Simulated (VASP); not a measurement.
A 63-atom supercell of ZnSe (zinc blende) holds Se vacancy in charge state +2. It is relaxed twice, once without spin polarisation (0 μB) and once with the total moment held at 2 μB. These are PBE GGA, VASP's PBE PAW potentials (set 64) (plane waves; VASP) values and carry that method's errors. Run with PREC = Normal, LREAL = Auto, ISYM = 0, NELECT = 568.0, EDIFF = 1E-5, 400 eV cut-off, 1×1×1 Γ-centred mesh, Gaussian smearing of 0.050 eV, potentials Zn Se.

The cell is charged, with a uniform compensating background. The supercell is sampled at Γ alone, which is coarse: total energies, pressure and levels can be off, energies of defects by several tenths of an eV.

Which spin state lies lower, and by how much?

The state with 0 μB lies lower, by 1.10 eV. The moment of the 2 μB state is spread over the whole cell, not localised at the vacancy, so this is roughly the cost of lifting an electron across the gap of the cell, not the splitting of a local defect spin.

The cell is a supercell with a defect, built from ZnSe (zinc blende).
